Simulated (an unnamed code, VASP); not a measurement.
## WO2: VASP beside the unnamed code

Aim: how closely do two programs agree when they are given the same cell, functional and k mesh? The cell is taken from a series of runs on this material, whose earlier steps may have relaxed, scaled, displaced or heated it; both programs get it as it stands.

Program: the unnamed code. Level of theory: plane waves, with VASP 6.6.1 beside it; LDA. Results are calculated unless marked as measured.

### Step 1. Set-up

The cell holds 3 atoms: 1 W and 2 O. Its edges and angles: a = 2.769 Å, b = 2.769 Å, c = 28.308 Å, α = 90.0°, β = 90.0°, γ = 120.0°. Vacuum lies along c.

Structure file:

```xyz
3
Lattice="2.7689 0.0000 0.0000 -1.3845 2.3980 0.0000 0.0000 0.0000 28.3080" Properties=species:S:1:pos:R:3
W     0.0000    0.0000   10.0000
O     0.0000    1.5986   11.2307
O     1.3845    0.7993    8.7693
```

### Step 2. VASP: zone-centre phonons, LDA

Second derivatives magnify differences that forces hide, and they need a tight electronic threshold.

Lines of VASP's logs that name or quote its potential files are left out.

INCAR

```
SYSTEM = WO2
PREC = Accurate
ENCUT = 600
EDIFF = 1E-08
NELM = 120
ISMEAR = 1
SIGMA = 0.2
LREAL = .FALSE.
ALGO = Normal
GGA = PW92
NBANDS = 15
LASPH = .TRUE.
LORBIT = 11
LWAVE = .FALSE.
LCHARG = .FALSE.
ISIF = 2
IBRION = 8
GGA_COMPAT = .FALSE.
NELMDL = -8
KPAR = 2
```

POSCAR

```
WO2
1.0
    2.7689206996      0.0000000000      0.0000000000
   -1.3844603498      2.3979556669      0.0000000000
    0.0000000000      0.0000000000     28.3080000000
W O
1 2
Direct
    0.0000000000      0.0000000000      0.3532570298
    0.3333333333      0.6666666667      0.3967326661
    0.6666666667      0.3333333333      0.3097813935
```

KPOINTS

```
Automatic mesh
0
Gamma
18 18 1
0 0 0
```

PAW data sets: W and O (LDA family, release 64).

The run is started by

```console
$ mpirun -np 2 vasp_std
```

Numbers of over 12 decimals in the logs are rounded to 6 here.

What it wrote:

```text
[banner, memory and clock lines left out]
running    2 mpi-ranks, on    1 nodes
 distrk:  each k-point on    1 cores,    2 groups
 distr:  one band on    1 cores,    1 groups

 POSCAR found type information on POSCAR W O
 POSCAR found :  2 types and       3 ions
|                                                                             |
|               ----> ADVICE to this user running VASP <----                  |
|                                                                             |
|     You enforced a specific xc type in the INCAR file but a different       |
|     [... a line on the potential file left out ...]
|     I HOPE YOU KNOW WHAT YOU ARE DOING!                                     |
|                                                                             |

 LDA part: xc-table for (Slater(with rela. corr.)+PW92), standard interpolation
 POSCAR, INCAR and KPOINTS ok, starting setup
 FFT: planning ... GRIDC
 FFT: planning ... GRID_SOFT
 FFT: planning ... GRID
 WAVECAR not read
 entering main loop
       N       E                     dE             d eps       ncg     rms          rms(c)
DAV:   1     0.175029112261E+03    0.17503E+03   -0.71907E+03  1118   0.993E+02
DAV:   2    -0.135256237871E+02   -0.18855E+03   -0.17530E+03  1965   0.223E+02
DAV:   3    -0.345529063196E+02   -0.21027E+02   -0.20817E+02  1572   0.953E+01
DAV:   4    -0.348785178822E+02   -0.32561E+00   -0.32429E+00  1468   0.139E+01
DAV:   5    -0.348824989662E+02   -0.39811E-02   -0.39783E-02  1481   0.139E+00
DAV:   6    -0.348825801028E+02   -0.81137E-04   -0.81101E-04  1460   0.192E-01
DAV:   7    -0.348825825345E+02   -0.24317E-05   -0.24312E-05  1551   0.272E-02
DAV:   8    -0.348825826232E+02   -0.88651E-07   -0.89191E-07  1509   0.475E-03    0.418E+01
DAV:   9    -0.308975236988E+02    0.39851E+01   -0.17341E+01  1523   0.384E+01    0.141E+01
DAV:  10    -0.306738932965E+02    0.22363E+00   -0.43550E+00  1418   0.216E+01    0.145E+01
DAV:  11    -0.303228378434E+02    0.35106E+00   -0.74129E-01  1530   0.948E+00    0.382E+00
DAV:  12    -0.303169334980E+02    0.59043E-02   -0.69978E-02  1474   0.251E+00    0.104E+00
DAV:  13    -0.303170588480E+02   -0.12535E-03   -0.16122E-03  1544   0.352E-01    0.575E-01
DAV:  14    -0.303170388709E+02    0.19977E-04   -0.41283E-04  1320   0.169E-01    0.309E-01
[...]
DAV:  23    -0.303171670846E+02   -0.98145E-06   -0.18102E-08  1348   0.504E-04    0.823E-04
DAV:  24    -0.303171678998E+02   -0.81515E-06   -0.23416E-08  1281   0.581E-04    0.270E-04
DAV:  25    -0.303171681117E+02   -0.21199E-06   -0.34394E-09  1280   0.276E-04    0.167E-04
DAV:  26    -0.303171681864E+02   -0.74650E-07   -0.77187E-10  1199   0.146E-04    0.124E-04
DAV:  27    -0.303171682160E+02   -0.29599E-07   -0.15088E-10  1108   0.757E-05    0.542E-05
DAV:  28    -0.303171682334E+02   -0.17448E-07   -0.46876E-11  1024   0.478E-05    0.299E-05
DAV:  29    -0.303171682490E+02   -0.15599E-07   -0.13450E-11  1087   0.505E-05    0.262E-05
DAV:  30    -0.303171682505E+02   -0.15068E-08    0.31510E-11  1241   0.220E-05
   1 F= -.30317168E+02 E0= -.30317550E+02  d E =0.114380E-02
 Linear response reoptimize wavefunctions to high precision
DAV:   1    -0.303171682508E+02   -0.23329E-09    0.45187E-11  1276   0.709E-06
DAV:   2    -0.303171682508E+02   -0.90949E-11    0.46822E-11  1248   0.273E-06
 Linear response DOF=           4
 Linear response progress:
  Degree of freedom:   1/  4
       N       E                     dE             d eps       ncg     rms          rms(c)
RMM:   1    -0.109918242505E+00   -0.10992E+00   -0.82897E-02  6148   0.212E+00
RMM:   2    -0.105147403568E+00    0.47708E-02   -0.46551E-03  4284   0.491E-01    0.177E-01
RMM:   3    -0.104609408895E+00    0.53799E-03   -0.30770E-04  4217   0.101E-01    0.101E-01
RMM:   4    -0.104502281830E+00    0.10713E-03   -0.37853E-04  4258   0.121E-01    0.120E-02
RMM:   5    -0.104552636306E+00   -0.50354E-04   -0.36996E-06  4636   0.119E-02    0.264E-03
RMM:   6    -0.104557761082E+00   -0.51248E-05   -0.27734E-07  4604   0.348E-03    0.673E-04
RMM:   7    -0.104557470114E+00    0.29097E-06   -0.32118E-08  4859   0.888E-04    0.213E-04
RMM:   8    -0.104557450203E+00    0.19911E-07    0.22744E-08  4850   0.214E-04    0.428E-05
RMM:   9    -0.104557429365E+00    0.20838E-07    0.42326E-08  5061   0.591E-05    0.119E-05
RMM:  10    -0.104557448470E+00   -0.19104E-07    0.16729E-08  4920   0.274E-05    0.189E-06
RMM:  11    -0.104557452103E+00   -0.36330E-08    0.96833E-09  4886   0.154E-05    0.812E-07
 first order change of Fermi-energy  -0.14189E-02
 force on displaced ion       1 direction 1 : -14.547   0.000   0.000
 Linear response progress:
  Degree of freedom:   2/  4
       N       E                     dE             d eps       ncg     rms          rms(c)
RMM:   1    -0.177337969066E+00   -0.17734E+00   -0.31615E-02  2962   0.265E+00
RMM:   2    -0.163373914647E+00    0.13964E-01   -0.84780E-03  1799   0.740E-01    0.194E-01
RMM:   3    -0.161340004597E+00    0.20339E-02   -0.18583E-03  1880   0.253E-01    0.117E-01
RMM:   4    -0.160653701460E+00    0.68630E-03   -0.23852E-03  1912   0.326E-01    0.583E-02
RMM:   5    -0.160655903320E+00   -0.22019E-05   -0.78710E-05  1945   0.599E-02    0.223E-02
RMM:   6    -0.160743735483E+00   -0.87832E-04   -0.15289E-05  1926   0.290E-02    0.450E-03
RMM:   7    -0.160736749754E+00    0.69857E-05   -0.12042E-06  1835   0.618E-03    0.299E-03
RMM:   8    -0.160728965037E+00    0.77847E-05   -0.11842E-05  2028   0.163E-02    0.171E-03
RMM:   9    -0.160730926659E+00   -0.19616E-05   -0.77357E-07  1932   0.359E-03    0.885E-04
RMM:  10    -0.160733372726E+00   -0.24461E-05   -0.99257E-07  2069   0.353E-03    0.509E-04
RMM:  11    -0.160733681211E+00   -0.30849E-06   -0.31081E-07  2062   0.189E-03    0.255E-04
RMM:  12    -0.160733833178E+00   -0.15197E-06   -0.38542E-07  2114   0.176E-03    0.121E-04
RMM:  13    -0.160733816316E+00    0.16862E-07   -0.17942E-07  2087   0.648E-04    0.700E-05
RMM:  14    -0.160733770105E+00    0.46211E-07    0.23598E-08  2075   0.319E-04    0.406E-05
RMM:  15    -0.160733740134E+00    0.29971E-07   -0.14594E-07  2070   0.254E-04    0.143E-05
RMM:  16    -0.160733827545E+00   -0.87412E-07   -0.25655E-09  2022   0.136E-04    0.104E-05
RMM:  17    -0.160733804217E+00    0.23329E-07    0.43072E-08  2041   0.103E-04    0.234E-06
RMM:  18    -0.160733799240E+00    0.49764E-08    0.12492E-07  2050   0.398E-05    0.122E-06
RMM:  19    -0.160733797995E+00    0.12454E-08   -0.77234E-08  1877   0.299E-05    0.541E-07
 first order change of Fermi-energy   0.13928E-02
 force on displaced ion       1 direction 3 :   0.000   0.000 -41.504
 Linear response progress:
  Degree of freedom:   3/  4
       N       E                     dE             d eps       ncg     rms          rms(c)
RMM:   1    -0.349370849335E+00   -0.34937E+00    0.28355E-01 10155   0.433E+00
RMM:   2    -0.343716776840E+00    0.56541E-02   -0.72634E-03  7451   0.676E-01    0.265E-01
RMM:   3    -0.344870689005E+00   -0.11539E-02   -0.46748E-04  7136   0.145E-01    0.152E-01
RMM:   4    -0.346524193081E+00   -0.16535E-02   -0.31318E-04  6677   0.129E-01    0.175E-02
RMM:   5    -0.346395702121E+00    0.12849E-03   -0.14128E-05  8259   0.263E-02    0.365E-03
RMM:   6    -0.346339905043E+00    0.55797E-04   -0.84686E-07  7762   0.656E-03    0.127E-03
RMM:   7    -0.346333066560E+00    0.68385E-05   -0.27685E-08  8647   0.188E-03    0.567E-04
RMM:   8    -0.346333178107E+00   -0.11155E-06    0.14948E-07  9002   0.504E-04    0.173E-04
RMM:   9    -0.346332913184E+00    0.26492E-06    0.13642E-07  8798   0.136E-04    0.355E-05
RMM:  10    -0.346333005529E+00   -0.92345E-07   -0.49463E-09  8971   0.486E-05    0.965E-06
RMM:  11    -0.346332961375E+00    0.44154E-07    0.51758E-08  9059   0.293E-05    0.286E-06
RMM:  12    -0.346332986842E+00   -0.25467E-07    0.27974E-08  8738   0.239E-05    0.121E-06
RMM:  13    -0.346332988127E+00   -0.12847E-08    0.34031E-08  8592   0.212E-05    0.976E-07
 first order change of Fermi-energy  -0.13327E-03
 force on displaced ion       2 direction 1 :  -9.644  -0.060   0.073
 Linear response progress:
  Degree of freedom:   4/  4
       N       E                     dE             d eps       ncg     rms          rms(c)
RMM:   1    -0.416977504543E+00   -0.41698E+00    0.26796E-01  2265   0.434E+00
RMM:   2    -0.404096681011E+00    0.12881E-01   -0.67985E-03  1707   0.732E-01    0.666E-01
RMM:   3    -0.404322043526E+00   -0.22536E-03   -0.17203E-03  1862   0.285E-01    0.384E-01
RMM:   4    -0.405419606404E+00   -0.10976E-02   -0.86007E-04  1704   0.194E-01    0.122E-01
RMM:   5    -0.405419266019E+00    0.34039E-06   -0.28727E-04  1882   0.116E-01    0.358E-02
RMM:   6    -0.405037557226E+00    0.38171E-03   -0.78649E-05  1864   0.641E-02    0.760E-03
RMM:   7    -0.405004131644E+00    0.33426E-04   -0.26850E-06  1929   0.104E-02    0.222E-03
RMM:   8    -0.404982549702E+00    0.21582E-04   -0.50023E-07  1824   0.350E-03    0.127E-03
RMM:   9    -0.404937479104E+00    0.45071E-04   -0.14818E-06  1949   0.490E-03    0.760E-04
RMM:  10    -0.404910901474E+00    0.26578E-04   -0.10889E-06  2006   0.393E-03    0.274E-04
RMM:  11    -0.404905670412E+00    0.52311E-05   -0.16546E-07  2059   0.137E-03    0.191E-04
RMM:  12    -0.404901002378E+00    0.46680E-05   -0.71339E-08  2080   0.894E-04    0.852E-05
RMM:  13    -0.404898424746E+00    0.25776E-05   -0.53410E-08  2120   0.646E-04    0.430E-05
RMM:  14    -0.404897470545E+00    0.95420E-06    0.10966E-07  2065   0.219E-04    0.241E-05
RMM:  15    -0.404896753463E+00    0.71708E-06    0.17554E-07  2085   0.232E-04    0.114E-05
RMM:  16    -0.404896517119E+00    0.23634E-06    0.32454E-08  2029   0.127E-04    0.575E-06
RMM:  17    -0.404896441687E+00    0.75432E-07    0.71673E-08  2045   0.832E-05    0.305E-06
RMM:  18    -0.404896381098E+00    0.60589E-07   -0.34314E-08  2060   0.726E-05    0.141E-06
RMM:  19    -0.404896366621E+00    0.14477E-07   -0.41872E-09  1955   0.429E-05    0.106E-06
RMM:  20    -0.404896348987E+00    0.17634E-07    0.22300E-09  1902   0.386E-05    0.560E-07
RMM:  21    -0.404896341691E+00    0.72962E-08   -0.85054E-09  1916   0.327E-05    0.330E-07
 first order change of Fermi-energy  -0.33949E+01
 force on displaced ion       2 direction 3 :  -0.000   0.000 -23.269
 Linear response finished
```

From OUTCAR (step 2):

```text
ion  position               nearest neighbor table
   1  0.000  0.000  0.353-   3 2.02   2 2.02   3 2.02   2 2.02   3 2.02   2 2.02
   2  0.333  0.667  0.397-   1 2.02   1 2.02   1 2.02
   3  0.667  0.333  0.310-   1 2.02   1 2.02   1 2.02

  LATTYP: Found a hexagonal cell.
 ALAT       =     2.7689206996
 C/A-ratio  =    10.2234780520

 Subroutine GETGRP returns: Found 12 space group operations
 (whereof  6 operations were pure point group operations)

The static configuration has the point symmetry C_3v.
 The point group associated with its full space group is D_3d.

 Found     37 irreducible k-points:

   k-points           NKPTS =     37   k-points in BZ     NKDIM =     37   number of bands    NBANDS=     15

   dimension x,y,z NGX =    24 NGY =   24 NGZ =  240
   dimension x,y,z NGXF=    48 NGYF=   48 NGZF=  480

   ENCUT  =  600.0 eV  44.10 Ry    6.64 a.u.   5.53  5.53 56.54*2*pi/ulx,y,z

   NELECT =      18.0000    total number of electrons

 k-points in reciprocal lattice and weights: Automatic mesh
   0.00000000  0.00000000  0.00000000       0.003
   0.05555556 -0.00000000  0.00000000       0.019
   0.11111111 -0.00000000  0.00000000       0.019
   0.16666667 -0.00000000  0.00000000       0.019
   0.22222222  0.00000000  0.00000000       0.019
   0.27777778 -0.00000000  0.00000000       0.019
   0.33333333  0.00000000  0.00000000       0.019
   0.38888889  0.00000000  0.00000000       0.019
   0.44444444  0.00000000  0.00000000       0.019
[...]
0.33333333  0.27777778  0.00000000       0.037
   0.33333333  0.33333333  0.00000000       0.006

 average (electrostatic) potential at core
       1 -51.9113       2 -82.0643       3 -82.0643

  Total        3.3966893      3.3966893      0.3620194      0.0000000      0.0000000      0.0000000
  in kB       28.9537988     28.9537988      3.0858984      0.0000000      0.0000000      0.0000000
  external PRESSURE =      20.3311653 kB  Pullay stress =       0.0000000 kB

  energy-cutoff  :      600.00
  volume of cell :      187.96
      direct lattice vectors                 reciprocal lattice vectors
     2.768920700  0.000000000  0.000000000     0.361151549  0.208510944  0.000000000
    -1.384460350  2.397955667  0.000000000     0.000000000  0.417021888  0.000000000
     0.000000000  0.000000000 28.308000000     0.000000000  0.000000000  0.035325703

 POSITION                                       TOTAL-FORCE (eV/Angst)
 -----------------------------------------------------------------------------------
      0.00000      0.00000     10.00000         0.000000      0.000000     -0.000000
     -0.00000      1.59864     11.23071         0.000000      0.000000      0.182406
      1.38446      0.79932      8.76929        -0.000000     -0.000000     -0.182406
 -----------------------------------------------------------------------------------
    total drift:                               -0.000000     -0.000000     -0.000032

 Eigenvectors and eigenvalues of the dynamical matrix
 ----------------------------------------------------

   1 f  =   19.843240 THz   124.678756 2PiTHz  661.899252 cm-1    82.065011 meV
             X         Y         Z           dx          dy          dz
      0.000000  0.000000 10.000000    -0.000000    0.000000   -0.000000
     -0.000000  1.598637 11.230708    -0.000000    0.000000   -0.707107
      1.384460  0.799319  8.769292     0.000000   -0.000000    0.707107

   2 f  =   19.294546 THz   121.231207 2PiTHz  643.596774 cm-1    79.795794 meV
             X         Y         Z           dx          dy          dz
      0.000000  0.000000 10.000000    -0.000000    0.000000    0.384970
     -0.000000  1.598637 11.230708    -0.000000    0.000000   -0.652609
      1.384460  0.799319  8.769292     0.000000   -0.000000   -0.652609

   3 f  =   13.616393 THz    85.554319 2PiTHz  454.193976 cm-1    56.312851 meV
             X         Y         Z           dx          dy          dz
      0.000000  0.000000 10.000000    -0.000000    0.000000    0.000000
     -0.000000  1.598637 11.230708    -0.707107   -0.000017    0.000000
      1.384460  0.799319  8.769292     0.707107    0.000017    0.000000

   4 f  =   13.616393 THz    85.554319 2PiTHz  454.193976 cm-1    56.312851 meV
             X         Y         Z           dx          dy          dz
      0.000000  0.000000 10.000000    -0.000000    0.000000    0.000000
     -0.000000  1.598637 11.230708    -0.000017    0.707107    0.000000
      1.384460  0.799319  8.769292     0.000017   -0.707107   -0.000000

   5 f  =   11.338857 THz    71.244140 2PiTHz  378.223557 cm-1    46.893723 meV
             X         Y         Z           dx          dy          dz
      0.000000  0.000000 10.000000    -0.387836   -0.000001    0.000000
     -0.000000  1.598637 11.230708     0.651760    0.000001    0.000000
      1.384460  0.799319  8.769292     0.651760    0.000001    0.000000

   6 f  =   11.338857 THz    71.244140 2PiTHz  378.223557 cm-1    46.893723 meV
             X         Y         Z           dx          dy          dz
      0.000000  0.000000 10.000000    -0.000001    0.387836    0.000000
     -0.000000  1.598637 11.230708     0.000001   -0.651760    0.000000
      1.384460  0.799319  8.769292     0.000001   -0.651760   -0.000000

   7 f/i=    0.001328 THz     0.008342 2PiTHz    0.044289 cm-1     0.005491 meV
             X         Y         Z           dx          dy          dz
      0.000000  0.000000 10.000000    -0.000000   -0.000000   -0.922929
     -0.000000  1.598637 11.230708    -0.000000   -0.000000   -0.272215
      1.384460  0.799319  8.769292    -0.000000   -0.000000   -0.272215

   8 f/i=    0.034453 THz     0.216472 2PiTHz    1.149216 cm-1     0.142485 meV
             X         Y         Z           dx          dy          dz
      0.000000  0.000000 10.000000     0.022922   -0.921443    0.000000
     -0.000000  1.598637 11.230708     0.006820   -0.274157    0.000000
      1.384460  0.799319  8.769292     0.006820   -0.274157    0.000000

   9 f/i=    0.034453 THz     0.216472 2PiTHz    1.149216 cm-1     0.142485 meV
             X         Y         Z           dx          dy          dz
      0.000000  0.000000 10.000000    -0.921443   -0.022922    0.000000
     -0.000000  1.598637 11.230708    -0.274157   -0.006820    0.000000
      1.384460  0.799319  8.769292    -0.274157   -0.006820    0.000000

 ELASTIC MODULI CONTR FROM IONIC RELAXATION (kBar)
 Direction    XX          YY          ZZ          XY          YZ          ZX
 --------------------------------------------------------------------------------
 XX        -563.5266     11.4631   -425.8658     -0.0000    283.4047      0.0000
 YY          11.4631   -563.5266   -425.8658     -0.0000   -283.4047      0.0000
 ZZ        -425.8658   -425.8658   -657.0320     -0.0000      0.0000      0.0000
 XY          -0.0000     -0.0000     -0.0000   -287.4948     -0.0000    313.5812
 YZ         283.4047   -283.4047      0.0000     -0.0000   -279.3727      0.0000
 ZX           0.0000      0.0000      0.0000    313.5812      0.0000   -342.0345
 --------------------------------------------------------------------------------
```

(Part 1 of 2 ends here.)

[Lines on the potential files, build, host, timing and source positions are cut from VASP's logs without a mark.]

[Logs are printed without paths, hosts, clocks, repeated set-up lines and the standing remarks that a program may print on its own settings, such as how far it seeks lower states.]

[Hosts, paths, dates, database ids (printed as entryN), source tags and the programs' standing remarks are cut or masked in the printed files.]

[VASP runs that did not converge can be left out without a line of their own.]
